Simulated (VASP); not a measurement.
These are r2SCAN+rVV10, VASP's PBE PAW potentials (set 64) (plane waves; VASP) values and carry that method's errors.

VASP ran on this input.

### INCAR
```
SYSTEM  =  MoSe2 monolayer
PREC  =  Accurate; ENCUT  =  400; LREAL  =  .False.
LASPH  =  .True.
EDIFF  =  1E-6; NELM  =  100; ALGO  =  Normal
LMAXMIX  =  4; LMIXTAU  =  .True.
ISMEAR  =  0; SIGMA  =  0.05
METAGGA  =  R2SCAN; LUSE_VDW  =  .True.; BPARAM  =  11.95
CPARAM  =  0.0093
IBRION  =  2; NSW  =  60; ISIF  =  4
EDIFFG  =  -0.02
LWAVE  =  .False.; LCHARG  =  .False.
```

### KPOINTS
```
Automatic mesh
0
Gamma
7 7 1
0 0 0
```

POSCAR:
```
MoSe2 monolayer
1.0
  3.2667901174   0.0000000000   0.0000000000
 -1.6333950587   2.8291235972   0.0000000000
  0.0000000000   0.0000000000  19.6116722829
Mo Se
1 2
direct
  0.6666670000   0.3333330000   0.5000000000
  0.3333330000   0.6666670000   0.5848237072
  0.3333330000   0.6666670000   0.4151762928
```

POTCAR, in this order: Mo_sv Se (PBE.64 set). Program: vasp_std.

Output

File OSZICAR:
```
...
DAV:  70    -0.561987303691E+02    0.20436E-02   -0.67911E-04   274   0.261E-01    0.222E-02
DAV:  71    -0.561988004881E+02   -0.70119E-04   -0.71557E-04   272   0.266E-01    0.246E-02
DAV:  72    -0.561986146551E+02    0.18583E-03   -0.88651E-04   272   0.251E-01    0.183E-02
DAV:  73    -0.561987133952E+02   -0.98740E-04   -0.35661E-05   305   0.510E-02    0.137E-02
DAV:  74    -0.561985740066E+02    0.13939E-03   -0.13022E-04   272   0.101E-01    0.865E-03
DAV:  75    -0.561986401476E+02   -0.66141E-04   -0.34867E-05   272   0.658E-02    0.503E-03
DAV:  76    -0.561985166819E+02    0.12347E-03   -0.74097E-05   272   0.765E-02    0.203E-03
DAV:  77    -0.561984750150E+02    0.41667E-04   -0.19322E-05   274   0.492E-02    0.547E-04
DAV:  78    -0.561984880102E+02   -0.12995E-04   -0.84158E-06   272   0.291E-02    0.129E-03
DAV:  79    -0.561985358278E+02   -0.47818E-04   -0.40897E-06   246   0.228E-02    0.212E-03
DAV:  80    -0.561985418497E+02   -0.60219E-05   -0.95574E-06   272   0.331E-02    0.215E-03
DAV:  81    -0.561985887783E+02   -0.46929E-04   -0.59535E-06   272   0.254E-02    0.457E-04
DAV:  82    -0.561986021892E+02   -0.13411E-04   -0.25345E-06   222   0.170E-02    0.286E-04
DAV:  83    -0.561986290599E+02   -0.26871E-04   -0.52195E-06   271   0.220E-02    0.252E-04
DAV:  84    -0.561986491105E+02   -0.20051E-04   -0.76873E-06   272   0.271E-02    0.206E-04
DAV:  85    -0.561986856677E+02   -0.36557E-04   -0.43039E-06   263   0.215E-02    0.193E-04
DAV:  86    -0.561986826521E+02    0.30156E-05   -0.37830E-07   209   0.710E-03    0.192E-04
DAV:  87    -0.561987001616E+02   -0.17510E-04   -0.41723E-06   255   0.200E-02    0.116E-04
DAV:  88    -0.561987234129E+02   -0.23251E-04   -0.32866E-06   295   0.187E-02    0.804E-05
DAV:  89    -0.561987239913E+02   -0.57845E-06   -0.87852E-08   219   0.348E-03
   1 F= -.56198724E+02 E0= -.56198724E+02  d E =-.561987E+02
       N       E                     dE             d eps       ncg     rms          rms(c)
DAV:   1    -0.562232045257E+02   -0.24481E-01   -0.10830E+00   272   0.851E+00    0.820E-01
DAV:   2    -0.562144759182E+02    0.87286E-02   -0.10741E-01   280   0.206E+00    0.497E-01
DAV:   3    -0.562061243545E+02    0.83516E-02   -0.19285E-02   272   0.103E+00    0.197E-01
DAV:   4    -0.562052213721E+02    0.90298E-03   -0.54844E-03   341   0.480E-01    0.931E-02
DAV:   5    -0.562051628371E+02    0.58535E-04   -0.12613E-03   272   0.272E-01    0.274E-02
DAV:   6    -0.562055147944E+02   -0.35196E-03   -0.79549E-04   272   0.234E-01    0.150E-02
DAV:   7    -0.562056797980E+02   -0.16500E-03   -0.41199E-04   272   0.165E-01    0.116E-02
DAV:   8    -0.562059253567E+02   -0.24556E-03   -0.23389E-04   272   0.111E-01    0.798E-03
DAV:   9    -0.562060937902E+02   -0.16843E-03   -0.93586E-05   281   0.853E-02    0.392E-03
DAV:  10    -0.562062076809E+02   -0.11389E-03   -0.66048E-05   325   0.533E-02    0.175E-03
DAV:  11    -0.562062018329E+02    0.58480E-05   -0.25475E-05   272   0.473E-02    0.129E-03
DAV:  12    -0.562062533741E+02   -0.51541E-04   -0.14054E-05   317   0.310E-02    0.127E-03
DAV:  13    -0.562062599412E+02   -0.65671E-05   -0.46929E-06   280   0.224E-02    0.576E-04
DAV:  14    -0.562062612666E+02   -0.13254E-05   -0.19833E-06   207   0.147E-02    0.488E-04
DAV:  15    -0.562062633123E+02   -0.20457E-05   -0.15479E-06   204   0.127E-02    0.206E-04
DAV:  16    -0.562062635678E+02   -0.25555E-06   -0.16466E-06   206   0.118E-02
   2 F= -.56206264E+02 E0= -.56206264E+02  d E =-.753958E-02
       N       E                     dE             d eps       ncg     rms          rms(c)
DAV:   1    -0.562843940993E+02   -0.78131E-01   -0.44796E+00   272   0.173E+01    0.165E+00
DAV:   2    -0.562350612110E+02    0.49333E-01   -0.41843E-01   288   0.402E+00    0.996E-01
DAV:   3    -0.562118696782E+02    0.23192E-01   -0.72922E-02   272   0.193E+00    0.399E-01
DAV:   4    -0.562099889561E+02    0.18807E-02   -0.20821E-02   341   0.934E-01    0.182E-01
DAV:   5    -0.562109384944E+02   -0.94954E-03   -0.34599E-03   272   0.439E-01    0.557E-02
DAV:   6    -0.562106888133E+02    0.24968E-03   -0.16685E-03   272   0.343E-01    0.301E-02
DAV:   7    -0.562108488735E+02   -0.16006E-03   -0.15740E-03   272   0.313E-01    0.227E-02
DAV:   8    -0.562117072391E+02   -0.85837E-03   -0.79771E-04   272   0.202E-01    0.152E-02
DAV:   9    -0.562119576381E+02   -0.25040E-03   -0.34967E-04   273   0.153E-01    0.865E-03
DAV:  10    -0.562121590260E+02   -0.20139E-03   -0.22639E-04   290   0.106E-01    0.358E-03
DAV:  11    -0.562121902756E+02   -0.31250E-04   -0.10609E-04   281   0.871E-02    0.244E-03
DAV:  12    -0.562122772534E+02   -0.86978E-04   -0.44251E-05   317   0.574E-02    0.258E-03
DAV:  13    -0.562122998846E+02   -0.22631E-04   -0.12600E-05   280   0.361E-02    0.121E-03
DAV:  14    -0.562122998213E+02    0.63316E-07   -0.51390E-06   273   0.226E-02
   3 F= -.56212300E+02 E0= -.56212300E+02  d E =-.135758E-01
       N       E                     dE             d eps       ncg     rms          rms(c)
DAV:   1    -0.562093595494E+02    0.29403E-02   -0.74951E-01   272   0.445E+00    0.563E-01
DAV:   2    -0.562172164367E+02   -0.78569E-02   -0.36451E-02   316   0.109E+00    0.311E-01
DAV:   3    -0.562121231788E+02    0.50933E-02   -0.60204E-03   272   0.620E-01    0.131E-01
DAV:   4    -0.562125135384E+02   -0.39036E-03   -0.15026E-03   323   0.272E-01    0.545E-02
DAV:   5    -0.562124831508E+02    0.30388E-04   -0.31846E-04   315   0.129E-01    0.592E-03
DAV:   6    -0.562125037774E+02   -0.20627E-04   -0.12069E-05   324   0.265E-02    0.372E-03
DAV:   7    -0.562128202532E+02   -0.31648E-03   -0.57531E-05   272   0.564E-02    0.194E-03
DAV:   8    -0.562129078330E+02   -0.87580E-04   -0.91630E-06   332   0.209E-02    0.146E-03
DAV:   9    -0.562129634732E+02   -0.55640E-04   -0.65248E-06   307   0.206E-02    0.136E-03
DAV:  10    -0.562130059716E+02   -0.42498E-04   -0.55840E-06   333   0.174E-02    0.593E-04
DAV:  11    -0.562130345627E+02   -0.28591E-04   -0.39325E-06   315   0.139E-02    0.619E-04
DAV:  12    -0.562130577627E+02   -0.23200E-04   -0.36819E-06   282   0.149E-02    0.330E-04
DAV:  13    -0.562130688834E+02   -0.11121E-04   -0.30286E-06   275   0.127E-02    0.211E-04
DAV:  14    -0.562130710322E+02   -0.21488E-05   -0.39519E-07   242   0.643E-03    0.215E-04
DAV:  15    -0.562130733960E+02   -0.23639E-05   -0.99246E-07   213   0.785E-03    0.941E-05
DAV:  16    -0.562130736570E+02   -0.26095E-06   -0.22512E-07   231   0.477E-03
   4 F= -.56213074E+02 E0= -.56213074E+02  d E =-.773836E-03
       N       E                     dE             d eps       ncg     rms          rms(c)
DAV:   1    -0.562132101768E+02   -0.13678E-03   -0.14783E-01   272   0.197E+00    0.256E-01
DAV:   2    -0.562129318735E+02    0.27830E-03   -0.63769E-03   309   0.432E-01    0.135E-01
DAV:   3    -0.562139853149E+02   -0.10534E-02   -0.18627E-03   272   0.326E-01    0.582E-02
DAV:   4    -0.562141102071E+02   -0.12489E-03   -0.48172E-04   272   0.175E-01    0.270E-02
DAV:   5    -0.562140974911E+02    0.12716E-04   -0.95029E-05   342   0.833E-02    0.213E-03
DAV:   6    -0.562138484424E+02    0.24905E-03   -0.10123E-04   272   0.108E-01    0.207E-03
DAV:   7    -0.562140980355E+02   -0.24959E-03   -0.74632E-05   272   0.775E-02    0.829E-04
DAV:   8    -0.562141952155E+02   -0.97180E-04   -0.32618E-05   272   0.540E-02    0.535E-04
DAV:   9    -0.562142313036E+02   -0.36088E-04   -0.85973E-06   273   0.301E-02    0.536E-04
DAV:  10    -0.562142749109E+02   -0.43607E-04   -0.85378E-06   272   0.286E-02    0.345E-04
DAV:  11    -0.562143138852E+02   -0.38974E-04   -0.52201E-06   325   0.233E-02    0.326E-04
DAV:  12    -0.562143265588E+02   -0.12674E-04   -0.24739E-06   268   0.143E-02    0.158E-04
DAV:  13    -0.562143285449E+02   -0.19862E-05   -0.60459E-07   204   0.757E-03    0.127E-04
DAV:  14    -0.562143300988E+02   -0.15539E-05   -0.70908E-07   248   0.793E-03    0.138E-04
DAV:  15    -0.562143298926E+02    0.20621E-06   -0.91622E-08   163   0.319E-03
   5 F= -.56214330E+02 E0= -.56214330E+02  d E =-.203007E-02
```

File OUTCAR:
```
------------------------ aborting loop because EDIFF is reached ----------------------------------------
  FORCE on cell =-STRESS in cart. coord.  units (eV):
  Direction    XX          YY          ZZ          XY          YZ          ZX
  --------------------------------------------------------------------------------------
  Total       -0.0951530     -0.0951530     -0.0932806      0.0000000      0.0000000      0.0000000
  in kB       -0.8410952     -0.8410955     -0.8245443      0.0000000      0.0000000      0.0000000
  external PRESSURE =      -0.8355783 kB  Pullay stress =       0.0000000 kB
  volume of cell :      181.25
      direct lattice vectors                 reciprocal lattice vectors
     3.307411436  0.000000000 -0.000000000     0.302351255  0.174562553 -0.000000000
    -1.653705718  2.864302747  0.000000000    -0.000000000  0.349125106  0.000000000
     0.000000000 -0.000000000 19.132892805     0.000000000 -0.000000000  0.052266012
 POSITION                                       TOTAL-FORCE (eV/Angst)
 -----------------------------------------------------------------------------------
      1.65371      0.95477      9.56645         0.000000      0.000000      0.000000
     -0.00000      1.90954     11.22562        -0.000000     -0.000000      0.001062
     -0.00000      1.90954      7.90727        -0.000000     -0.000000     -0.001062
 -----------------------------------------------------------------------------------
    total drift:                               -0.002047      0.001176      0.000000
  FREE ENERGIE OF THE ION-ELECTRON SYSTEM (eV)
  ---------------------------------------------------
  free  energy   TOTEN  =       -56.2143298926 eV

  energy  without entropy=      -56.2143298926  energy(sigma->0) =      -56.21432989

 reached required accuracy - stopping structural energy minimisation
```
(Selected blocks of OUTCAR.)

File CONTCAR:
```
MoSe2 monolayer
   1.00000000000000
     3.3074114364930618    0.0000000000000000   -0.0000000000000000
    -1.6537057182465309    2.8643027471570544    0.0000000000000000
     0.0000000000000000   -0.0000000000000000   19.1328928053995497
  Mo              Se
     1     2
Direct
     0.6666669999999968    0.3333330000000032    0.5000000000000000
     0.3333330000000032    0.6666669999999968    0.5867183330801495
     0.3333330000000032    0.6666669999999968    0.4132816669198505
```

The cell holds a wide vacuum, so values per volume refer to the whole cell.

The cell is a sheet with vacuum, built from a generated structure.
